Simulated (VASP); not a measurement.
```
AlSb
1.0
    0.00000     3.07000     3.07000
    3.07000     0.00000     3.07000
    3.07000     3.07000     0.00000
Al Sb
1 1
Direct
  0.00000   0.00000   0.00000
  0.25000   0.25000   0.25000
```

The base run (VASP): PBE GGA, plane waves, VASP's PBE PAW potentials (set 64). Settings: 400 eV cut-off, 7×7×7 Γ-centred mesh, Gaussian smearing of 0.050 eV, potentials Al Sb.

The base run took about 4 core-seconds. Times come from single runs on busy shared machines, so they are rough: good to a factor of about 2.

Pressures at a finite cut-off, here 400 eV, hold a Pulay part, which this task's highest cut-off puts under 0.2 GPa.

```json
[
 {"setting": "base run", "cost over the base run": "reference", "electronic steps": "12", "bands": "8", "pressure (GPa)": "2.44"},
 {"setting": "ENCUT = 520", "cost over the base run": "within a factor of 2", "electronic steps": "12", "bands": "8", "pressure (GPa)": "2.45"},
 {"setting": "ENCUT = 520, POTCAR Al_GW Sb (PBE.64 set)", "cost over the base run": "within a factor of 2", "electronic steps": "12", "bands": "8", "pressure (GPa)": "2.43"},
 {"setting": "ENCUT = 520, POTCAR Al Sb_GW (PBE.64 set)", "cost over the base run": "within a factor of 2", "electronic steps": "12", "bands": "8", "pressure (GPa)": "2.40"},
 {"setting": "ENCUT = 520, POTCAR Al Sb_d_GW (PBE.64 set)", "cost over the base run": "within a factor of 2", "electronic steps": "12", "bands": "13", "pressure (GPa)": "2.21"},
 {"setting": "ENCUT = 800", "cost over the base run": "about 2 times", "electronic steps": "12", "bands": "8", "pressure (GPa)": "2.45"},
 {"setting": "ENCUT = 800, POTCAR Al_sv_GW Sb (PBE.64 set)", "cost over the base run": "about 5 times", "electronic steps": "15", "bands": "12", "pressure (GPa)": "2.35"}
]
```

Left out are runs that failed, have no time on record or changed the cell.

The compound is AlSb in the zinc blende structure. The cell was not relaxed at this level.
